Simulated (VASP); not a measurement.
# HfBe2 (Fm-3m) in VASP: a series of runs

Runs on HfBe2. Level: PBEsol. Tasks: single point, relaxation of cell and atoms.

All numbers are computed with VASP 6.6.1; they aren't measurements. Logs are shortened: lines on timing, memory, paths and dates and some standing lists are left out, and cuts for length are marked.

## (1) The cell of the first run

Symmetry: Fm-3m, No. 225, cubic system. The conventional cell has a = 5.750 Å, b = 5.750 Å, c = 5.750 Å, α = 90.00°, β = 90.00°, γ = 90.00°. Hf (site symmetry m-3m) has 8 Be at 2.49 Å within 3.3 Å. Within 3.3 Å of Be (site symmetry -43m) lie 4 Hf at 2.49 Å and 6 Be at 2.88 Å.

## (2) Single point, PBEsol

INCAR

```
  PREC = Accurate
  ENCUT = 600
  EDIFF = 1E-6
  ISMEAR = -1
  SIGMA = 0.05
  LREAL = False
  LASPH = True
  NELM = 120
  ALGO = Normal
  ISIF = 2
  LWAVE = False
  LCHARG = False
  GGA = PS
  NBANDS = 14
  GGA_COMPAT = False
```

KPOINTS

```
regular mesh
0
Gamma
  7 7 7
```

POSCAR

```
HfBe2
1.0
    0.0000000000      2.8751922473      2.8751922473
    2.8751922473      0.0000000000      2.8751922473
    2.8751922473      2.8751922473      0.0000000000
Hf Be
1 2
Direct
    0.0000000000      0.0000000000      0.0000000000
    0.2500000000      0.2500000000      0.2500000000
    0.7500000000      0.7500000000      0.7500000000
```

Potentials or basis: VASP PAW PBE potentials, release 64 (Hf_pv, Be).

Started as:

```console
cat potpaw_PBE.64/Hf_pv/POTCAR potpaw_PBE.64/Be/POTCAR > POTCAR
mpirun -np 1 vasp_std > vasp.out
```

OUTCAR:

```text
PREC = Accurate
   ENCUT = 600
   EDIFF = 1E-6
   ISMEAR = -1
   LREAL = False
   LASPH = True
   NELM = 120
   ISIF = 2
   GGA = PS

 ion  position               nearest neighbor table
   1  0.000  0.000  0.000-   3 2.49   3 2.49   3 2.49   2 2.49   3 2.49   2 2.49   2 2.49   2 2.49

   2  0.250  0.250  0.250-   1 2.49   1 2.49   1 2.49   1 2.49
   3  0.750  0.750  0.750-   1 2.49   1 2.49   1 2.49   1 2.49

  LATTYP: Found a face centered cubic cell.
 ALAT       =     5.7503844946

  Lattice vectors:

 A1 = (   0.0000000000,   2.8751922473,   2.8751922473)
 A2 = (   2.8751922473,   0.0000000000,   2.8751922473)
 A3 = (   2.8751922473,   2.8751922473,   0.0000000000)

Analysis of symmetry for initial positions (statically):
=====================================================================
 Subroutine PRICEL returns:
 Original cell was already a primitive cell.

 Routine SETGRP: Setting up the symmetry group for a
 face centered cubic supercell.

 Subroutine GETGRP returns: Found 48 space group operations
 (whereof 48 operations were pure point group operations)
 out of a pool of 48 trial point group operations.

The static configuration has the point symmetry O_h .

Analysis of symmetry for dynamics (positions and initial velocities):
=====================================================================
 Subroutine PRICEL returns:
 Original cell was already a primitive cell.

 Routine SETGRP: Setting up the symmetry group for a
 face centered cubic supercell.

 Subroutine GETGRP returns: Found 48 space group operations
 (whereof 48 operations were pure point group operations)
 out of a pool of 48 trial point group operations.

The dynamic configuration has the point symmetry O_h .

 Subroutine INISYM returns: Found 48 space group operations
 (whereof 48 operations are pure point group operations),
 and found     1 'primitive' translations

----------------------------------------------------------------------------------------

                                     Primitive cell

  volume of cell :      47.5369

  direct lattice vectors                    reciprocal lattice vectors
     0.000000000  2.875192247  2.875192247    -0.173901415  0.173901415  0.173901415
     2.875192247  0.000000000  2.875192247     0.173901415 -0.173901415  0.173901415
     2.875192247  2.875192247  0.000000000     0.173901415  0.173901415 -0.173901415

  length of vectors
     4.066135871  4.066135871  4.066135871     0.301206086  0.301206086  0.301206086

  position of ions in fractional coordinates (direct lattice)
     0.000000000  0.000000000  0.000000000
     0.250000000  0.250000000  0.250000000
     0.750000000  0.750000000  0.750000000

  ion indices of the primitive-cell ions
   primitive index   ion index
                 1           1
                 2           2
                 3           3

----------------------------------------------------------------------------------------

 KPOINTS: regular mesh

Automatic generation of k-mesh.
 Grid dimensions read from file:
 generate k-points for:    7    7    7

 Generating k-lattice:

  Cartesian coordinates                     Fractional coordinates (reciprocal lattice)
    -0.024843059  0.024843059  0.024843059     0.142857143  0.000000000  0.000000000
     0.024843059 -0.024843059  0.024843059     0.000000000  0.142857143  0.000000000
     0.024843059  0.024843059 -0.024843059     0.000000000  0.000000000  0.142857143

  Length of vectors
     0.043029441  0.043029441  0.043029441

  Shift w.r.t. Gamma in fractional coordinates (k-lattice)
     0.000000000  0.000000000  0.000000000

 Subroutine IBZKPT returns following result:
 ===========================================

 Found     20 irreducible k-points:

 Following reciprocal coordinates:
            Coordinates               Weight
  0.000000  0.000000  0.000000      1.000000
  0.142857  0.000000  0.000000      8.000000
  0.285714  0.000000  0.000000      8.000000
  0.428571  0.000000  0.000000      8.000000
  0.142857  0.142857  0.000000      6.000000
  0.285714  0.142857  0.000000     24.000000
[... 12 lines left out ...]
 -0.428571  0.428571  0.142857     24.000000
 -0.285714  0.428571  0.142857     24.000000
   k-points           NKPTS =     20   k-points in BZ     NKDIM =     20   number of bands    NBANDS=     14
   number of dos      NEDOS =    301   number of ions     NIONS =      3
   total plane-waves  NPLWV =  32768
   dimension x,y,z NGX =    32 NGY =   32 NGZ =   32
   dimension x,y,z NGXF=    64 NGYF=   64 NGZF=   64
   ions per type =               1   2
   NGX,Y,Z   is equivalent  to a cutoff of  13.08, 13.08, 13.08 a.u.
   NGXF,Y,Z  is equivalent  to a cutoff of  26.17, 26.17, 26.17 a.u.
 SYSTEM =  unknown system
   PREC   = accura    normal or accurate (medium, high low for compatibility)
   ISTART =      0    job   : 0-new  1-cont  2-samecut
   ICHARG =      2    charge: 1-file 2-atom 10-const
   ISPIN  =      1    spin polarized calculation?
   LNONCOLLINEAR =      F non collinear calculations
   LSORBIT =      F    spin-orbit coupling
   LASPH  =      T    aspherical Exc in radial PAW
   ENCUT  =  600.0 eV  44.10 Ry    6.64 a.u.   8.12  8.12  8.12*2*pi/ulx,y,z
   NELM   =    120;   NELMIN=  2; NELMDL= -5     # of ELM steps
   EDIFF  = 0.1E-05   stopping-criterion for ELM
   LREAL  =      F    real-space projection
   EDIFFG = 0.1E-04   stopping-criterion for IOM
   NSW    =      0    number of steps for IOM
   IBRION =     -1    ionic relax: 0-MD 1-quasi-New 2-CG
   NFREE  =      0    steps in history (QN), initial steepest desc. (CG)
   ISIF   =      2    stress and relaxation
   ISYM   =      2    0-nonsym 1-usesym 2-fastsym
   POTIM  = 0.5000    time-step for ionic-motion
   TEBEG  =    0.0;   TEEND  =   0.0 temperature during run
   PSTRESS=    0.0 pullay stress
   NELECT =      14.0000    total number of electrons
   NUPDOWN=      -1.0000    fix difference up-down
   EMIN   =  10.00;   EMAX   =-10.00  energy-range for DOS
   EFERMI =   0.00;   METHOD = LEGACY
   ISMEAR =    -1;   SIGMA  =   0.05  broadening in eV -4-tet -1-fermi 0-gaus
   EFERMI_NEDOS =   21; number of points for ismear=-14 and -15
   IALGO  =     38    algorithm
   IMIX   =      4    mixing-type and parameters
     AMIX     =   0.40;   BMIX     =  1.00
     AMIX_MAG =   1.60;   BMIX_MAG =  1.00
  volume/ion in A,a.u.               =      15.85       106.93
  Fermi-wavevector in a.u.,A,eV,Ry     =   1.089199  2.058288 16.141336  1.186355
  Thomas-Fermi vector in A             =   2.225397
   LORBIT       =      0    0 simple, 1 ext, 2 COOP (PROOUT), +10 PAW based schemes
   GGA     = PS    functional components
   LHFCALC =     F    Hartree Fock is set to
   AEXX    =    0.0000 exact exchange contribution
   IVDW    =     0    specifies the selected vdW correction
   LEPSILON=     F    determine dielectric tensor
   LRPA    =     F    only Hartree local field effects (RPA)
 non-spin polarized calculation
  energy-cutoff  :      600.00
  volume of cell :       47.54
 maximum number of plane-waves:      1600
   NGX = 17   NGY = 17   NGZ = 17

 number of electron      14.0000000 magnetization

 Free energy of the ion-electron system (eV)
  ---------------------------------------------------
  ext. energy  EPLUGINS =         0.00000000
  ---------------------------------------------------
  free energy    TOTEN  =       -15.70524421 eV

  energy without entropy =      -15.69240258  energy(sigma->0) =      -15.69882340

 E-fermi :   3.0650     XC(G=0): -10.0831

 val. band max:        2.9707933099   @ k =  -0.4286   0.4286   0.0000
 cond. band min:       3.0684235374   @ k =   0.4286   0.2857   0.0000
 fundamental gap:      0.0976302275
 Fermi energy:         3.0649682006

 k-point     1 :       0.0000    0.0000    0.0000
  band No.  band energies     occupation
      1     -26.9755      2.00000
      2     -26.9755      2.00000
      3     -26.9755      2.00000
      4      -4.0754      2.00000
      5       1.6177      2.00000
      6       1.6177      2.00000
      7       1.6177      2.00000
      8       5.3435      0.00000
      9       5.3435      0.00000
     10       8.5401      0.00000
     11       9.8682      0.00000
     12       9.8682      0.00000
     13       9.8682      0.00000
     14      12.3575      0.00000

 k-point     2 :       0.1429    0.0000    0.0000
  band No.  band energies     occupation
      1     -26.9888      2.00000
      2     -26.9778      2.00000
      3     -26.9778      2.00000
      4      -3.7741      2.00000
      5       1.3912      2.00000
      6       1.7924      2.00000
      7       1.7924      2.00000
      8       5.0557      0.00000
      9       5.0557      0.00000
     10       8.8863      0.00000
     11       9.5867      0.00000
     12      10.1860      0.00000
     13      10.1860      0.00000
     14      10.2388      0.00000

 k-point     3 :       0.2857    0.0000    0.0000
  band No.  band energies     occupation
      1     -27.0186      2.00000
      2     -26.9831      2.00000
      3     -26.9831      2.00000
      4      -2.9401      2.00000
      5       0.8580      2.00000
      6       2.1367      2.00000
      7       2.1367      2.00000
      8       4.8773      0.00000
      9       4.8773      0.00000
     10       6.9960      0.00000
     11       8.9174      0.00000
     12       9.0367      0.00000
     13       9.0367      0.00000
     14      11.1943      0.00000

 k-point     4 :       0.4286    0.0000    0.0000
  band No.  band energies     occupation
      1     -27.0423      2.00000
      2     -26.9872      2.00000
      3     -26.9872      2.00000
      4      -1.9034      2.00000
      5       0.2079      2.00000
      6       2.2841      2.00000
      7       2.2841      2.00000
      8       5.2464      0.00000
      9       5.5929      0.00000
     10       5.5929      0.00000
     11       7.2162      0.00000
     12       7.2162      0.00000
     13       8.7206      0.00000
     14      13.3508      0.00000

 k-point     5 :       0.1429    0.1429    0.0000
  band No.  band energies     occupation
      1     -26.9881      2.00000
      2     -26.9812      2.00000
      3     -26.9812      2.00000
      4      -3.6729      2.00000
      5       1.4322      2.00000
      6       1.8134      2.00000
      7       1.8134      2.00000
      8       4.3721      0.00000
      9       5.5381      0.00000
     10       9.1347      0.00000
     11       9.8886      0.00000
[... 208 lines left out ...]
 k-point    18 :      -0.4286    0.2857    0.1429
  band No.  band energies     occupation
      1     -27.0332      2.00000
      2     -27.0087      2.00000
      3     -26.9952      2.00000
      4      -1.0946      2.00000
      5       0.4871      2.00000
      6       1.5200      2.00000
      7       2.6674      1.99930
      8       3.5639      0.00009
      9       4.7834      0.00000
     10       6.1215      0.00000
     11       7.0156      0.00000
     12       8.0937      0.00000
     13      10.5085      0.00000
     14      12.3455      0.00000

 k-point    19 :      -0.4286    0.4286    0.1429
  band No.  band energies     occupation
      1     -27.0333      2.00000
      2     -27.0108      2.00000
      3     -27.0034      2.00000
      4      -0.6593      2.00000
      5       0.7766      2.00000
      6       1.2103      2.00000
      7       2.2810      2.00000
      8       3.7849      0.00000
      9       5.0201      0.00000
     10       5.8054      0.00000
     11       6.4329      0.00000
     12       7.4982      0.00000
     13      11.8239      0.00000
     14      12.6054      0.00000

 k-point    20 :      -0.2857    0.4286    0.1429
  band No.  band energies     occupation
      1     -27.0257      2.00000
      2     -27.0224      2.00000
      3     -27.0022      2.00000
      4       0.0519      2.00000
      5       0.6256      2.00000
      6       0.7656      2.00000
      7       1.8274      2.00000
      8       4.2300      0.00000
      9       4.5229      0.00000
     10       5.7790      0.00000
     11       6.5713      0.00000
     12       8.0120      0.00000
     13      11.7107      0.00000
     14      12.7025      0.00000

------------------------ aborting loop because EDIFF is reached ----------------------------------------

  FORCE on cell =-STRESS in cart. coord.  units (eV):
  Direction    XX          YY          ZZ          XY          YZ          ZX
  --------------------------------------------------------------------------------------
  -------------------------------------------------------------------------------------
  Total        0.0602341      0.0602341      0.0602341      0.0000000      0.0000000     -0.0000000
  in kB        2.0301234      2.0301234      2.0301234      0.0000000      0.0000000     -0.0000000
  external PRESSURE =       2.0301234 kB  Pullay stress =       0.0000000 kB

 VOLUME and BASIS-vectors are now :
 -----------------------------------------------------------------------------
  energy-cutoff  :      600.00
  volume of cell :       47.54
      direct lattice vectors                 reciprocal lattice vectors
     0.000000000  2.875192247  2.875192247    -0.173901415  0.173901415  0.173901415
     2.875192247  0.000000000  2.875192247     0.173901415 -0.173901415  0.173901415
     2.875192247  2.875192247  0.000000000     0.173901415  0.173901415 -0.173901415

 POSITION                                       TOTAL-FORCE (eV/Angst)
 -----------------------------------------------------------------------------------
      0.00000      0.00000      0.00000         0.000000      0.000000      0.000000
      1.43760      1.43760      1.43760        -0.000000     -0.000000     -0.000000
      4.31279      4.31279      4.31279         0.000000      0.000000      0.000000
 -----------------------------------------------------------------------------------
    total drift:                                0.000000     -0.000000      0.000000

  FREE ENERGIE OF THE ION-ELECTRON SYSTEM (eV)
  ---------------------------------------------------
  free  energy   TOTEN  =       -15.7052442094 eV

  energy  without entropy=      -15.6924025808  energy(sigma->0) =      -15.69882340
```

It took 7.7 s on 1 thread of AMD EPYC 9R45 (Zen 5), shared host; peak memory 0.15 GiB.

What came out:

- Free energy: -15.7052 eV
- Pressure: 0.2 GPa
- Band gap on the k mesh: zero (bands 7 and 8 overlap by 0.74 eV)

Levels at points of the mesh, in eV from the Fermi level:
| k point | band 5 | band 6 | band 7 | band 8 | band 9 | band 10 |
| --- | --- | --- | --- | --- | --- | --- |
| (0.00, 0.00, 0.00) | -1.45 | -1.45 | -1.45 | 2.28 | 2.28 | 5.48 |

Caveat: the PAW data sets were made with another functional, which shifts forces and pressure a little; spin-orbit coupling is left out, which moves the levels of the heavy elements.

## (3) Relaxation of cell and atoms, PBEsol

This run uses another cell than the first one, of 13.79 Å³/atom.

INCAR

```
SYSTEM = HfBe2
PREC = Accurate
ENCUT = 600
EDIFF = 1E-7
ISMEAR = -1
SIGMA = 0.05
LREAL = .FALSE.
LASPH = .TRUE.
NELM = 120
ALGO = Normal
ISIF = 3
LWAVE = .FALSE.
LCHARG = .FALSE.
GGA = PS
IBRION = 2
NSW = 80
EDIFFG = -0.03
GGA_COMPAT = .FALSE.
NELMIN = 4
```

KPOINTS

```
Automatic mesh
0
G
  7 7 7
  0 0 0
```

POSCAR

```
HfBe2
1.0
    0.0000000000      2.7450000000      2.7450000000
    2.7450000000      0.0000000000      2.7450000000
    2.7450000000      2.7450000000      0.0000000000
Hf Be
1 2
Direct
    0.0000000000      0.0000000000      0.0000000000
    0.2500000000      0.2500000000      0.2500000000
    0.7500000000      0.7500000000      0.7500000000
```

Potentials or basis: VASP PAW PBE potentials, release 64 (Hf_pv, Be).

Started as:

```console
cat potpaw_PBE.64/Hf_pv/POTCAR potpaw_PBE.64/Be/POTCAR > POTCAR
mpirun -np 1 vasp_std > vasp.out
```

Run time: 17 s. Hardware: 1 thread of AMD EPYC 9R45 (Zen 5), shared host; peak memory 0.16 GiB.

It converged, with:

- Free energy: -15.7049 eV
- Relaxed volume: 15.87 Å³/atom
- Relaxed cell: a = 4.068 Å, b = 4.068 Å, c = 4.068 Å, α = 60.00°, β = 60.00°, γ = 60.00°
- Space group after relaxing (to 0.1 Å): Fm-3m (No. 225)
- Energy gained by relaxing: 84.6 meV/atom
- Ionic steps: 3
- Pressure after relaxing: 0.1 GPa
- Band gap on the k mesh: zero (bands 7 and 8 overlap by 0.74 eV)

Step by step:
```tsv
step	energy change (eV)	largest force (eV/Å)	pressure (GPa)	volume (Å³)
1	0.0000	0.0000	14.36	41.37
2	-0.2417	0.0000	-2.43	49.22
3	-0.2539	0.0000	0.06	47.61
```

Final structure:
```yaml
crystal:
  lattice:
    - [0.00000, 2.87676, 2.87676]
    - [2.87676, 0.00000, 2.87676]
    - [2.87676, 2.87676, 0.00000]
  atoms:
    - { symbol: Hf, position: [0.00000, 0.00000, 0.00000] }
    - { symbol: Be, position: [0.25000, 0.25000, 0.25000] }
    - { symbol: Be, position: [0.75000, 0.75000, 0.75000] }
```

Levels at points of the mesh, in eV from the Fermi level:
| k point | band 5 | band 6 | band 7 | band 8 | band 9 | band 10 |
| --- | --- | --- | --- | --- | --- | --- |
| (0.00, 0.00, 0.00) | -1.44 | -1.44 | -1.44 | 2.28 | 2.28 | 5.46 |

Caveat: the volume moved by over 15 % at a fixed basis, so the end points are rough; the PAW data sets were made with another functional, which shifts forces and pressure a little; spin-orbit coupling is left out, which moves the levels of the heavy elements.
